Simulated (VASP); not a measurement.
# Band-edge properties of AsP, part 3 of 3

Wanted: where the band edges of AsP lie, how heavy the carriers are and how strain moves the gap. The cell is generated by rule, not measured, and may not be a known phase.

VASP 6.6.1, plane waves and PAW; the level of theory is named at each step.

Still holding for the runs below: The k-mesh is coarse for a metal.

So far. Step 3 (Bands on a dense mesh): At -4.2 GPa the cell is away from the equilibrium volume of this level: left free, it would shrink. Step 5 (Orbitals for bands with HSE06): The run ends at a pressure of -3.58 GPa.

The structure was built from a prototype and need not be the compound's stable phase.

### 6. Bands with HSE06

This step: HSE06; plane waves and PAW (As, P); invented cell (VASP 6.6.1).

A quarter of screened exact exchange corrects much of the semilocal gap error; its cost forces a coarser mesh.

INCAR reads:

```
SYSTEM = AsP
PREC = Accurate
ENCUT = 400
EDIFF = 1E-06
NELM = 100
ISMEAR = 0
SIGMA = 0.02
LREAL = .FALSE.
ALGO = Normal
LHFCALC = .TRUE.
AEXX = 0.25
GGA = PE
HFSCREEN = 0.2
LASPH = .TRUE.
NBANDS = 11
PRECFOCK = Fast
LORBIT = 11
LWAVE = .FALSE.
LCHARG = .FALSE.
KPAR = 4
ISIF = 2
```

POSCAR reads:

```
AsP
1.0
    0.0000000000      2.6500000000      2.6500000000
    2.6500000000      0.0000000000      2.6500000000
    2.6500000000      2.6500000000      0.0000000000
As P
1 1
Direct
    0.0000000000      0.0000000000      0.0000000000
    0.5000000000      0.5000000000      0.5000000000
```

KPOINTS reads:

```
Automatic mesh
0
Gamma
6 6 6
0 0 0
```

KPOINTS_OPT reads:

```
Line mode
8
Line-mode
Reciprocal
  0.00000000   0.00000000   0.00000000 GAMMA
  0.50000000   0.00000000   0.50000000 X

  0.50000000   0.00000000   0.50000000 X
  0.50000000   0.25000000   0.75000000 W

  0.50000000   0.25000000   0.75000000 W
  0.37500000   0.37500000   0.75000000 K

  0.37500000   0.37500000   0.75000000 K
  0.00000000   0.00000000   0.00000000 GAMMA

  0.00000000   0.00000000   0.00000000 GAMMA
  0.50000000   0.50000000   0.50000000 L

  0.50000000   0.50000000   0.50000000 L
  0.62500000   0.25000000   0.62500000 U

  0.62500000   0.25000000   0.62500000 U
  0.50000000   0.25000000   0.75000000 W

  0.50000000   0.25000000   0.75000000 W
  0.50000000   0.50000000   0.50000000 L

  0.50000000   0.50000000   0.50000000 L
  0.37500000   0.37500000   0.75000000 K

  0.62500000   0.25000000   0.62500000 U
  0.50000000   0.00000000   0.50000000 X
```

The projector-augmented-wave data sets are As and P (PBE family, release 64).

The run starts from files that an earlier step left in the folder.

Launch:

```sh
> mpirun -np 4 vasp_std
```

Log:

```text
[banner, memory and clock lines left out]
running    4 mpi-ranks, on    1 nodes
 distrk:  each k-point on    1 cores,    4 groups
 distr:  one band on    1 cores,    1 groups

 POSCAR found type information on POSCAR AsP
 POSCAR found :  2 types and       2 ions
 LDA part: xc-table for (Slater+PW92), standard interpolation
 found WAVECAR, reading the header
 POSCAR, INCAR and KPOINTS ok, starting setup
 FFT: planning ... GRIDC
 FFT: planning ... GRID_SOFT
 FFT: planning ... GRID
 reading WAVECAR
 the WAVECAR file was read successfully
 initial charge from wavefunction
 entering main loop
       N       E                     dE             d eps       ncg     rms          rms(c)
DAV:   1    -0.114340571992E+02   -0.11434E+02   -0.42124E-01   352   0.454E+00    0.170E+00
DAV:   2    -0.114331773747E+02    0.87982E-03   -0.27953E-03   390   0.461E-01    0.108E+00
DAV:   3    -0.114315076610E+02    0.16697E-02   -0.10218E-03   403   0.177E-01    0.596E-01
DAV:   4    -0.114310346972E+02    0.47296E-03   -0.46511E-04   400   0.115E-01    0.318E-01
DAV:   5    -0.114309084994E+02    0.12620E-03   -0.13090E-04   382   0.616E-02    0.169E-01
DAV:   6    -0.114308754941E+02    0.33005E-04   -0.35427E-05   397   0.321E-02    0.894E-02
DAV:   7    -0.114308673708E+02    0.81233E-05   -0.92704E-06   388   0.166E-02    0.476E-02
DAV:   8    -0.114308652915E+02    0.20794E-05   -0.25165E-06   340   0.874E-03    0.254E-02
DAV:   9    -0.114308650803E+02    0.21115E-06   -0.63103E-07   191   0.447E-03
   1 F= -.11430865E+02 E0= -.11430579E+02  d E =-.571342E-03
 Start KPOINTS_OPT (optional k-point list driver)
k-point batch [1-16\80]
       N       E                     dE             ncg
DAV:   1     0.271660070672E+03   -0.38045E+04      352
DAV:   2    -0.116538265589E+03   -0.38820E+03      489
DAV:   3    -0.138409414366E+03   -0.21871E+02      431
DAV:   4    -0.138690205455E+03   -0.28079E+00      469
DAV:   5    -0.138693372541E+03   -0.31671E-02      448
DAV:   6    -0.138693404513E+03   -0.31972E-04      484
DAV:   7    -0.138693404974E+03   -0.46150E-06      441
[...]
k-point batch [65-80\80]
       N       E                     dE             ncg
DAV:   1     0.198593397773E+03   -0.51645E+04      352
DAV:   2    -0.142834151150E+03   -0.34143E+03      498
DAV:   3    -0.160917011705E+03   -0.18083E+02      439
DAV:   4    -0.161151211316E+03   -0.23420E+00      443
DAV:   5    -0.161153068513E+03   -0.18572E-02      423
DAV:   6    -0.161153079097E+03   -0.10584E-04      431
DAV:   7    -0.161153079172E+03   -0.75283E-07      412
```

It took 8.1 min on 4 MPI ranks of AMD EPYC 7R43, shared host; peak memory 0.92 GiB.

OUTCAR, selected parts (step 6):

```text
   k-points           NKPTS =     16   k-points in BZ     NKDIM =    216   number of bands    NBANDS=     11

   NELECT =      10.0000    total number of electrons

  exchange ACFDT corr.  =         0.00000000  see jH, gK, PRB 81, 115126

 E-fermi :   6.6094

 k-point     1 :       0.0000    0.0000    0.0000
  band No.  band energies     occupation
      1     -10.2970      2.00000
      2       1.8650      2.00000
      3       4.1593      2.00000
      4       4.1593      2.00000
      5       4.1593      2.00000
      6      11.2277      0.00000
      7      11.2277      0.00000
      8      11.2277      0.00000
      9      12.5688      0.00000
     10      12.5688      0.00000
    ...

  Total       -1.7444137     -1.7444137     -1.7444137      0.0000000     -0.0000000      0.0000000
  in kB      -75.0917905    -75.0917905    -75.0917905      0.0000000     -0.0000000      0.0000000
  external PRESSURE =     -75.0917905 kB  Pullay stress =       0.0000000 kB

 POSITION                                       TOTAL-FORCE (eV/Angst)
 -----------------------------------------------------------------------------------
      0.00000      0.00000      0.00000        -0.000000      0.000000     -0.000000
      2.65000      2.65000      2.65000         0.000000     -0.000000      0.000000
 -----------------------------------------------------------------------------------
    total drift:                                0.000000      0.000000      0.000000

  FREE ENERGIE OF THE ION-ELECTRON SYSTEM (eV)
  ---------------------------------------------------
  free  energy   TOTEN  =       -11.4308650803 eV

  energy  without entropy=      -11.4302937384  energy(sigma->0) =      -11.43057941

[... 7 parts as in an earlier step ...]

[... 9 further parts left out ...]
```

The PAW data sets were made with PBE, which is usual practice but a small mismatch for other functionals.

This step gave:

```yaml
scf_cycles: 9
free_energy_toten: -11.43 eV
energy_at_zero_smearing: -11.43 eV
fermi_energy: 6.609 eV
pressure: -7.509 GPa
```

Electronic bands along the path, in eV, zero at the Fermi level; # counts the bands kept:

| point | #1 | #2 | #3 | #4 | #5 | #6 | #7 | #8 |
| --- | --- | --- | --- | --- | --- | --- | --- | --- |
| Γ | -4.74 | -2.45 | -2.45 | -2.45 | 4.62 | 4.62 | 4.62 | 5.96 |
| 0.57 of the way | -8.29 | -4.37 | -4.37 | -4.11 | 3.34 | 4.38 | 5.86 | 5.86 |
| X | -9.27 | -8.23 | -5.20 | -5.20 | 2.43 | 7.05 | 7.05 | 9.25 |
| 0.57 of the way | -10.60 | -7.83 | -6.04 | -2.94 | 3.62 | 4.10 | 7.39 | 8.62 |
| W | -11.60 | -7.06 | -7.06 | -0.07 | 0.38 | 6.76 | 6.76 | 8.08 |
| 0.43 of the way | -11.45 | -7.43 | -6.19 | -1.62 | 1.92 | 5.59 | 7.09 | 7.98 |
| K | -11.38 | -7.62 | -4.45 | -3.76 | 3.90 | 4.87 | 5.41 | 8.28 |
| 0.43 of the way | -9.81 | -5.26 | -1.39 | -0.45 | -0.25 | 1.56 | 5.94 | 7.07 |
| Γ | -4.74 | -2.45 | -2.45 | -2.45 | 4.62 | 4.62 | 4.62 | 5.96 |
| 0.57 of the way | -9.34 | -2.21 | -2.21 | -0.39 | 1.07 | 1.07 | 2.37 | 7.58 |
| L | -12.79 | -1.27 | -1.27 | -1.03 | -1.03 | 0.54 | 0.73 | 11.54 |
| 0.43 of the way | -12.51 | -4.62 | -2.99 | -2.08 | 1.11 | 2.52 | 4.03 | 8.69 |
| U | -11.38 | -7.62 | -4.45 | -3.76 | 3.90 | 4.87 | 5.41 | 8.28 |
| 0.43 of the way | -11.41 | -7.51 | -5.76 | -2.23 | 2.52 | 5.33 | 6.58 | 8.14 |
| W | -11.60 | -7.06 | -7.06 | -0.07 | 0.38 | 6.76 | 6.76 | 8.08 |
| 0.43 of the way | -12.17 | -5.55 | -5.52 | -0.36 | 0.00 | 5.37 | 5.55 | 7.95 |
| L | -12.79 | -1.27 | -1.27 | -1.03 | -1.03 | 0.54 | 0.73 | 11.54 |
| 0.43 of the way | -12.51 | -4.62 | -2.99 | -2.08 | 1.11 | 2.52 | 4.03 | 8.69 |
| K | -11.38 | -7.62 | -4.45 | -3.76 | 3.90 | 4.87 | 5.41 | 8.28 |
| jump to U | -11.38 | -7.62 | -4.45 | -3.76 | 3.90 | 4.87 | 5.41 | 8.28 |
| 0.43 of the way | -10.16 | -8.03 | -4.95 | -4.59 | 3.34 | 5.58 | 6.35 | 8.90 |
| X | -9.27 | -8.23 | -5.20 | -5.20 | 2.43 | 7.05 | 7.05 | 9.25 |

Of the projections kept (As, P), the largest for each band there; the rest of the weight can lie on other orbitals:

| point | #1 | #2 | #3 | #4 | #5 | #6 | #7 | #8 |
| --- | --- | --- | --- | --- | --- | --- | --- | --- |
| Γ | As 0.51 | P 0.51 | P 0.51 | P 0.51 | As 0.58 | As 0.58 | As 0.58 | As 1.00 |
| X | P 0.54 | As 0.54 | As 0.52 | As 0.52 | As 1.00 | As 0.53 | As 0.53 | P 0.53 |
| W | P 0.93 | As 0.53 | As 0.53 | P 0.79 | As 0.84 | P 0.62 | P 0.62 | As 0.61 |
| K | P 0.67 | As 0.54 | As 0.52 | As 0.52 | As 0.56 | P 0.70 | As 0.75 | P 0.57 |
| Γ | As 0.51 | P 0.51 | P 0.51 | P 0.51 | As 0.58 | As 0.58 | As 0.58 | As 1.00 |
| L | P 0.86 | P 0.91 | P 0.91 | As 1.00 | As 1.00 | As 0.50 | As 0.53 | P 0.70 |

The electronic bands as a text plot (rows in eV, shown from -8.0 to 4.9 only):

```
    4.7 |***       *     *      ***           **             **
    4.1 |   ***     *    **     ** *        ** *     *    * * *
    3.6 |    **    **           **  *
    3.1 | *    *        *           **        *            * * *
    2.5 |   *   ***       **   *      *    ***  *     *   * *   *
    2.0 |              *       *     *     *               *
    1.4 |            *      **         *  *      *     * *
    0.9 |  *          *    *  *       * *** *           ***
    0.4 |  *                  *        *** *      ***   *
   -0.2 |                   **        **  *       *****  *
   -0.7 |            **     ** *     *  *            ***
   -1.3 | *                 ***     *    **      *      **
   -1.8 |   *          *   *   *** *   ** **             *
   -2.3 |*                      *******   ***   *      * ***
   -2.9 | *         *   * **    **          **            * *
   -3.4 |  *              *    *           *  *       *    * *
   -4.0 |   ***    *     *                   ***            ***
   -4.5 |*   **          *    *   *         *  *     *    *   *
   -5.0 |      ****     *   **                                 **
   -5.6 | *        *            ** *            *          *
   -6.1 |      *    *  *   *                        *
   -6.7 |  *         **             *        *   * *        *
   -7.2 |            ***  *    *              *  **          *
   -7.7 |   *   *   *   **           *         **             *
         Γ       X    W  K        Γ      L     U  W     L   K|U X
```

### 7. Results

| Item | Value |
| --- | --- |
| gap, PBE | none |
| gap with spin-orbit coupling | none |
| gap, HSE06 without spin-orbit coupling | none |

In words: At this level the bands overlap or touch. Masses were not obtained, since there is no gap at this level. The strain response was not obtained, since there is no gap at this level.

[Lines on the potential files, build, host, timing and source positions are cut from VASP's logs without a mark.]

[Logs are printed without paths, hosts, clocks, repeated set-up lines and the standing remarks that a program may print on its own settings, such as how far it seeks lower states.]

[Hosts, paths, dates, database ids (printed as entryN), source tags and the programs' standing remarks are cut or masked in the printed files.]

[In band tables of VASP the shares of atoms and orbitals are scaled to a sum of 1 inside the atoms' spheres.]
